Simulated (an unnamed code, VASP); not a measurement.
# Cross-check of BaSrTi2O6 (BaTiO3/SrTiO3 (001), perovskite) between VASP and the unnamed code, part 2 of 2

Wanted: the spread between two codes on one cell, functional and k mesh. The structure shown is the end of the VASP relaxation below.

VASP 6.6.1 and the unnamed code.

So far: The structure; VASP: relaxation, LDA.

## 3. The unnamed code: single point, LDA

Level of this step: the unnamed code beside VASP: Kohn-Sham DFT, plane waves, LDA (unnamed code).

The unnamed code runs on its default PAW (the set named soft_2) files.

The same cell, functional (in two slightly different forms), mesh and smearing now go to the unnamed code, which takes its cutoff from its data sets.

File input.yaml:

```yaml
crystal:
  lattice:
    - [3.93935252, 0.0, 0.0]
    - [0.0, 3.93935252, 0.0]
    - [0.0, 0.0, 23.3487188]
  atoms:
    - { symbol: Ba, position: [0.0, 0.0, 0.99968028] }
    - { symbol: Ba, position: [0.0, 0.0, 0.16905968] }
    - { symbol: Ba, position: [0.0, 0.0, 0.33873531] }
    - { symbol: O, position: [0.5, 0.5, 0.99985612] }
    - { symbol: O, position: [0.5, 0.0, 0.08419216] }
    - { symbol: O, position: [0.0, 0.5, 0.08419216] }
    - { symbol: O, position: [0.5, 0.5, 0.16898023] }
    - { symbol: O, position: [0.5, 0.0, 0.2537836] }
    - { symbol: O, position: [0.0, 0.5, 0.2537836] }
    - { symbol: O, position: [0.5, 0.5, 0.33825139] }
    - { symbol: O, position: [0.5, 0.0, 0.42429683] }
    - { symbol: O, position: [0.0, 0.5, 0.42429683] }
    - { symbol: O, position: [0.5, 0.5, 0.50504327] }
    - { symbol: O, position: [0.5, 0.0, 0.58718398] }
    - { symbol: O, position: [0.0, 0.5, 0.58718398] }
    - { symbol: O, position: [0.5, 0.5, 0.66919034] }
    - { symbol: O, position: [0.5, 0.0, 0.75140484] }
    - { symbol: O, position: [0.0, 0.5, 0.75140484] }
    - { symbol: O, position: [0.5, 0.5, 0.83335521] }
    - { symbol: O, position: [0.5, 0.0, 0.91395654] }
    - { symbol: O, position: [0.0, 0.5, 0.91395654] }
    - { symbol: Ti, position: [0.5, 0.5, 0.0845875] }
    - { symbol: Ti, position: [0.5, 0.5, 0.25398186] }
    - { symbol: Ti, position: [0.5, 0.5, 0.42337345] }
    - { symbol: Ti, position: [0.5, 0.5, 0.58731725] }
    - { symbol: Ti, position: [0.5, 0.5, 0.75147808] }
    - { symbol: Ti, position: [0.5, 0.5, 0.91531293] }
    - { symbol: Sr, position: [0.0, 0.0, 0.50549755] }
    - { symbol: Sr, position: [0.0, 0.0, 0.66934575] }
    - { symbol: Sr, position: [0.0, 0.0, 0.83346394] }
hamiltonian:
  xc: lda
  pseudopotentials: { kind: paw }
kpoints:
  mp_grid: { grid: [6, 6, 1] }
scf:
  occupations: { method: gaussian, width: 0.05 }
  n_extra_bands: 11
output:
  forces: true
  eigenvalues: true
```

Run with:

```
$ dft run input.yaml --threads 8 --pin off --max-ram 18432MiB --backend cpu --events-out ev --progress --plain --runs-dir out
```

Numbers of over 12 decimals in the logs are rounded to 6 here.

What it wrote:

```text
scf.n_extra_bands = 11 over 120 filled bands (N_el = 240.0): the run solves 131 bands
Engine: dft, aarch64-unknown-linux-gnu
Pseudopotentials: kind: paw
Pseudopotential: Ba, paw, valence charge 10, recommended cutoff 420 eV (normal), Ba.paw
Pseudopotential: O, paw, valence charge 6, recommended cutoff 420 eV (normal), O.paw
Pseudopotential: Ti, paw, valence charge 12, recommended cutoff 420 eV (normal), Ti.paw
Pseudopotential: Sr, paw, valence charge 10, recommended cutoff 420 eV (normal), Sr.paw
Functional definition: SPW92
  exchange = slater_x
  correlation = pw_c
Crystal: 30 atoms, lattice volume = 362.337 Å³
Basis set: ecut = 420 eV, 7135 PW (Γ)
Bands: 131, of which v1, the nominal top of the filled ones, is band 120 counted from 1 (119 counted from 0)
Symmetry: 8 space group operations
Space group: P4mm (ITA 99), of the structure as read, at distance tolerance 7.1e-5 Å
k-points: 10 of 36
Non-local potential: Ba, projectors of the file, l = 0: 3, l = 1: 2, l = 2: 2, l = 3: 2
Non-local potential: O, projectors of the file, l = 0: 2, l = 1: 2, l = 2: 1
Non-local potential: Ti, projectors of the file, l = 0: 3, l = 1: 2, l = 2: 3, l = 3: 1
Non-local potential: Sr, projectors of the file, l = 0: 3, l = 1: 2, l = 2: 2
PAW form: soft (Blöchl's): semilocal exchange-correlation on the pseudo side does not see the compensation charge
PAW frozen core: Ba, regenerated for the run's functional, and the local potential with it (the file was generated under x = pbe(κ = 0.804, μ = 0.219515), c = pbe(β = 0.066725))
PAW frozen core: O, regenerated for the run's functional, and the local potential with it (the file was generated under x = pbe(κ = 0.804, μ = 0.219515), c = pbe(β = 0.066725))
PAW frozen core: Ti, regenerated for the run's functional, and the local potential with it (the file was generated under x = pbe(κ = 0.804, μ = 0.219515), c = pbe(β = 0.066725))
PAW frozen core: Sr, regenerated for the run's functional, and the local potential with it (the file was generated under x = pbe(κ = 0.804, μ = 0.219515), c = pbe(β = 0.066725))
PAW one-centre angular grid: Ba, 194 points (default); XC on 64 Gauss nodes
PAW one-centre angular grid: O, 110 points (default); XC on 64 Gauss nodes
PAW one-centre angular grid: Ti, 590 points (default); XC on 64 Gauss nodes
PAW one-centre angular grid: Sr, 110 points (default); XC on 64 Gauss nodes
Initial density: superposition of atomic densities (neutral atoms: chi_scale 0, normalization atom), corrected by the library's trained network
Initial wavefunctions: pseudopotential atomic-orbital guess
Functional: x = slater, c = lda
SCF iter   1: F=—  HF=-52421.828907 eV  |F-HF|=—  |Δ(HF+E_count)|=         —  Δρ=1.90e-2  dr2=1.29e0  ethr=1.77e-3  ⟨swp⟩=6.3  Hψ=5904  notcnv=0
preconditioner: auto → Resta (q_TF=auto, 2.547 Å⁻¹)  ε∞=7.3  [insulator: Δε(μ)=1.359 eV  Ē_g=10.608 eV  σ=0.050 eV  W_gap=1.00  n_scr=114 (ndim 8)  ℏωp=26.6 eV  f_vac=0.000  D(μ)=0.00/eV (n_scr^D=0)  ε∞_Penn≈7.3]
SCF iter   2: F=—  HF=-52421.578321 eV  |F-HF|=—  |Δ(HF+E_count)|=   2.51e-1  Δρ=4.29e-3  dr2=6.72e-2  ethr=5.38e-4  ⟨swp⟩=2.0  Hψ=2194  notcnv=0  defer=52
SCF iter   3: F=—  HF=-52421.566970 eV  |F-HF|=—  |Δ(HF+E_count)|=   1.14e-2  Δρ=1.96e-3  dr2=1.63e-2  ethr=2.80e-5  ⟨swp⟩=2.5  Hψ=1982  notcnv=0  defer=52
SCF iter   4: F=—  HF=-52421.564026 eV  |F-HF|=—  |Δ(HF+E_count)|=   2.94e-3  Δρ=5.87e-4  dr2=1.55e-3  ethr=6.78e-6  ⟨swp⟩=2.6  Hψ=2930  notcnv=0  defer=54
SCF iter   5: F=—  HF=-52421.563747 eV  |F-HF|=—  |Δ(HF+E_count)|=   2.79e-4  Δρ=1.56e-4  dr2=1.40e-4  ethr=6.47e-7  ⟨swp⟩=2.0  Hψ=2188  notcnv=0  defer=53
SCF iter   6: F=—  HF=-52421.563735 eV  |F-HF|=—  |Δ(HF+E_count)|=   1.16e-5  Δρ=8.06e-5  dr2=2.52e-5  ethr=5.81e-8  ⟨swp⟩=2.0  Hψ=2097  notcnv=0  defer=53
SCF iter   7: F=—  HF=-52421.564193 eV  |F-HF|=—  |Δ(HF+E_count)|=   4.58e-4  Δρ=1.88e-5  dr2=1.28e-6  ethr=1.05e-8  ⟨swp⟩=2.0  Hψ=2306  notcnv=0  defer=53
SCF iter   8: F=—  HF=-52421.564193 eV  |F-HF|=—  |Δ(HF+E_count)|=   2.17e-7  Δρ=6.79e-6  dr2=1.76e-7  ethr=5.32e-10  ⟨swp⟩=2.1  Hψ=2167  notcnv=0  defer=53
SCF iter   9: F=-52421.564193 eV  HF=-52421.564193 eV  |F-HF|=2.69e-8  |Δ(HF+E_count)|=   2.34e-8  Δρ=3.37e-6  dr2=3.54e-8  ethr=4.17e-11  ⟨swp⟩=10.8  Hψ=7703  notcnv=0
SCF 1 converged in 9 iterations: F = -52421.564193 eV  dr2 = 3.54e-8
  greatest PAW one-centre occupation: 0.999 electrons in one spin orbital (limit 2), on the Ti atom at site 25 (counted from 0), in its partial waves of l = 0
SCF converged after 9 iterations
Free energy (F): -52421.564193 eV
Harris-Foulkes:  -52421.564193 eV  (|F-HF|=2.69e-8)
Internal energy: -52421.564193 eV  (E = F + TS)
E sigma→0 (E₀):  -52421.564193 eV
Fermi energy:    11.003938 eV
--- Per-component energies (eV) ---
  E_band       = -1010.162713
  E_kinetic    = 6038.598701
  E_local      = -13404.549420  (includes V_loc(G=0)·N_el)
  E_nonlocal   = 1733.410312
  E_hartree    = 4934.525832
  E_xc         = -2926.971220
  E_vxc        = -3335.661252  (∫ρ·V_xc dr)
  E_paw        = -31589.173304  (= ΣΔE_a)
  E_vpaw       = -1911.056909  (= ΣTr[D̂ρ^β])
  E_aug_tail   = 0.045608  (compensation charges beyond the density's cutoff)
  E_ewald      = -17212.880943
  E_core_change = 5.430242  (= ΣΔE_core)
  E_smearing   = -0.000000  (= −TS)
  E_closure    = 0.000000  (closes the sum)
  Σ components = -52421.564193   (vs F -52421.564193, Δ=0.00e0)
--- Forces (eV/Å), atoms counted from 1 ---
  atom   1  Ba     0.00000000     0.00000000     0.00365875
  atom   2  Ba     0.00000000     0.00000000     0.01479796
  atom   3  Ba     0.00000000     0.00000000    -0.00816950
  atom   4  O      0.00000000     0.00000000    -0.00779596
  atom   5  O      0.00000000     0.00000000     0.02536601
  atom   6  O     -0.00000000     0.00000000     0.02536601
  atom   7  O      0.00000000     0.00000000    -0.00352699
  atom   8  O      0.00000000     0.00000000     0.00433738
  atom   9  O      0.00000000     0.00000000     0.00433738
  atom  10  O     -0.00000000     0.00000000    -0.00547330
  atom  11  O      0.00000000     0.00000000     0.02323619
  atom  12  O      0.00000000     0.00000000     0.02323619
  atom  13  O      0.00000000     0.00000000    -0.01015315
  atom  14  O      0.00000000     0.00000000    -0.00592611
  atom  15  O     -0.00000000     0.00000000    -0.00592611
  atom  16  O      0.00000000     0.00000000     0.00268745
  atom  17  O      0.00000000     0.00000000    -0.03777410
  atom  18  O      0.00000000     0.00000000    -0.03777410
  atom  19  O     -0.00000000     0.00000000     0.00702981
  atom  20  O      0.00000000     0.00000000    -0.01721181
  atom  21  O     -0.00000000     0.00000000    -0.01721181
  atom  22  Ti     0.00000000     0.00000000    -0.01641122
  atom  23  Ti     0.00000000     0.00000000    -0.00657163
  atom  24  Ti     0.00000000     0.00000000     0.03180724
  atom  25  Ti    -0.00000000     0.00000000     0.02042643
  atom  26  Ti    -0.00000000     0.00000000     0.03550287
  atom  27  Ti     0.00000000     0.00000000    -0.02320584
  atom  28  Sr     0.00000000     0.00000000    -0.02395141
  atom  29  Sr     0.00000000     0.00000000     0.02068745
  atom  30  Sr    -0.00000000     0.00000000    -0.01538923
  max |Σ_I F_I| component: 4.85e-6 eV/Å
--- Band table (eV; the first three rows and the last of 10) ---
  k-point 0: bands = [... 116 lower, 9.7227, 9.9147, 9.9233, 9.9233, 11.8768, 11.9101, 11.9101, 11.9239, ... 7 higher]
  k-point 1: bands = [... 116 lower, 9.5106, 9.5361, 9.7355, 9.7536, 11.9465, 12.4277, 12.4400, 12.4706, ... 7 higher]
  k-point 2: bands = [... 116 lower, 9.5134, 9.7244, 9.7260, 9.8212, 12.0230, 12.5807, 12.5858, 13.3669, ... 7 higher]
  k-point 9: bands = [... 116 lower, 10.0750, 10.1190, 10.1301, 10.1301, 13.8308, 13.8308, 13.9887, 13.9887, ... 7 higher]
```

The job ended after 18 s (8 threads of Arm Neoverse N1, shared host; peak memory 2 GiB).

## 4. Side by side

Known differences besides the potentials themselves: the two LDA forms differ slightly; the cutoff is 420 eV in the unnamed code and 520 eV in VASP (PREC = Normal, projectors in real space); VASP's log shows a relativistic correction to its local exchange, the unnamed code's none. Total energies have different zeros and are not compared.

Both answers:

```
              quantity  unnamed  VASP  difference
gap on the k mesh (eV)   1.747  1.716      +0.030
```

At this near-relaxed geometry the largest component of a force difference is 26 meV/Å. A gap on the mesh is an upper bound, since the band edges may lie between its points. VASP's last cycles still show a density residual of 2e-02, so its state may not be settled.

## 5. What came out

| Quantity | Value |
| --- | --- |
| difference in gap on the k mesh (single point, LDA) | 0.030 eV |
| r.m.s. force difference (single point, LDA) | 8.0 meV/Å |

The r.m.s. force difference is 8.0 meV/Å (single point, LDA), within the 12 meV/Å picked in this series as the mark of a large difference. How closely two codes agree says nothing of how well the functional describes the real material.

[Lines on the potential files, build, host, timing and source positions are cut from VASP's logs without a mark.]

[Logs are printed without paths, hosts, clocks, repeated set-up lines and the standing remarks that a program may print on its own settings, such as how far it seeks lower states.]

[Hosts, paths, dates, database ids (printed as entryN), source tags and the programs' standing remarks are cut or masked in the printed files.]
